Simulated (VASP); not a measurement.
# SiH₂BrCl: constrained RPA: how the levels kept from screening move one pair's Coulomb integrals

SiH₂BrCl, molecule in box, 5 atoms in the cell. PBE, constrained RPA for the effective Coulomb interaction; PAW potentials Cl_GW, Si_GW, Br_GW, H_GW (PBE set).

Room added around the molecule (Å): 8; Target states: HOMO and LUMO; Empty bands asked for: 364; Cutoff of the response function (eV): 80.

## Input

INCAR.step1:
```
SYSTEM = SiH2BrCl
  ALGO = Normal
  EDIFF = 1E-7
  ENCUT = 420
  GGA = PE
  ISMEAR = -1
  LASPH = .True.
  LCHARG = .False.
  LWAVE = .True.
  NELM = 150
  PREC = Accurate
  SIGMA = 0.02
```

INCAR.step2, as INCAR.step1 but for:
```
- NELM = 150
+ LOPTICS = .True.
+ NBANDS = 374
+ NELM = 40
+ NELMIN = 12
```

INCAR.step3:
```
SYSTEM = SiH2BrCl
  ALGO = CRPA
  ENCUT = 420
  ENCUTGW = 80
  GGA = PE
  ISMEAR = -1
  LASPH = .True.
  LCHARG = .False.
  LOCALIZED_BASIS = BLOCH
  LWAVE = .False.
  NBANDS = 376
  NTARGET_STATES = 10 11
  PREC = Accurate
  PRECFOCK = Fast
  SIGMA = 0.02
```

INCAR.step4, as INCAR.step3 but for:
```
+ NCRPA_BANDS = 10 11
```

INCAR.step5 to INCAR.step6 change the same tag again: NCRPA_BANDS = 9 10 11 12, 8 9 10 11 12 13.

KPOINTS:
```
k-points
0
Gamma
  1 1 1
```

POSCAR:
```
SiH2BrCl
1.0
   10.4000000000      0.0000000000      0.0000000000
    0.0000000000     10.6400000000      0.0000000000
    0.0000000000      0.0000000000     10.9500000000
Cl Si Br H
1 1 1 2
Direct
    0.3927932600      0.4495488800      0.6348447500
    0.4944182600      0.4926973700      0.4810091300
    0.3845817300      0.6240319500      0.3651552500
    0.5162548000      0.3759680500      0.4112283100
    0.6154182700      0.5545958600      0.5176210000
```

Commands (each step's output is kept before the next begins):
```
cat potpaw_PBE.64/Cl_GW/POTCAR potpaw_PBE.64/Si_GW/POTCAR potpaw_PBE.64/Br_GW/POTCAR potpaw_PBE.64/H_GW/POTCAR > POTCAR
cp INCAR.step1 INCAR
mpirun -np 4 vasp_std > vasp.out
cp INCAR.step2 INCAR
mpirun -np 4 vasp_std > vasp.out
cp INCAR.step3 INCAR
mpirun -np 4 vasp_std > vasp.out
rm WFULL*.tmp
cp INCAR.step4 INCAR
mpirun -np 4 vasp_std > vasp.out
rm WFULL*.tmp
cp INCAR.step5 INCAR
mpirun -np 4 vasp_std > vasp.out
rm WFULL*.tmp
cp INCAR.step6 INCAR
mpirun -np 4 vasp_std > vasp.out
```

## Result

- Smallest screened Coulomb mean in the table (eV): 6.13
- Largest (eV): 6.17

The same integrals with different levels kept from screening:

| Transitions left out of the screening | Number of target states | Screened Coulomb mean (eV) | Screened exchange between states (eV) | Bare exchange between states (eV) |
|---|---|---|---|---|
| nothing | 2 | 6.13 | 0.13 | 0.19 |
| HOMO and LUMO (bands 10 to 11) | 2 | 6.14 | 0.14 | 0.19 |
| HOMO-1 to LUMO+1 (bands 9 to 12) | 2 | 6.16 | 0.15 | 0.19 |
| HOMO-2 to LUMO+2 (bands 8 to 13) | 2 | 6.17 | 0.15 | 0.19 |

Target levels:

| Band | Energy (eV) | Occupation |
|---|---|---|
| 10 | -6.90 | 1.00 |
| 11 | -0.95 | 0.00 |

VASP 6.6.1 took 145 s on 4 cores (Intel Xeon Platinum 8488C (Sapphire Rapids)), a shared host.
